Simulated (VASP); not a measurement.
Given:

```yaml
crystal:
  lattice:
    - [4.50720, 0.00000, 0.00000]
    - [0.00000, 4.50720, 0.00000]
    - [0.00000, 0.00000, 3.04445]
  atoms:
    - { symbol: V, position: [0.00000, 0.00000, 0.00000] }
    - { symbol: V, position: [0.50000, 0.50000, 0.50000] }
    - { symbol: O, position: [0.29964, 0.29964, 0.00000] }
    - { symbol: O, position: [0.70036, 0.70036, 0.00000] }
    - { symbol: O, position: [0.20036, 0.79964, 0.50000] }
    - { symbol: O, position: [0.79964, 0.20036, 0.50000] }
```

Calculation: PBE GGA, VASP's PBE PAW potentials (set 64) (plane waves; VASP 6.6.1). Numerical set-up: 400 eV cut-off, 6×6×9 Γ-centred mesh, Gaussian smearing of 0.10 eV, potentials V_sv O.

At this cut-off the stress carries a Pulay error, which pulls relaxed volumes low. The run has a spin-polarised start. It ended ferromagnetic, with 2 μB per cell. Other spin orders were not tried in this run.

### Question
Give the stress tensor in GPa (positive for a compressed cell).

### Answer

```
 -9.27    0.00    0.00
  0.00   -9.27    0.00
  0.00    0.00  -27.17
```
The pressure is its mean diagonal, -15.24 GPa.

The structure comes from a computed database's VO2 entry; how it stands against other phases isn't given here. The cell was not relaxed at this level.
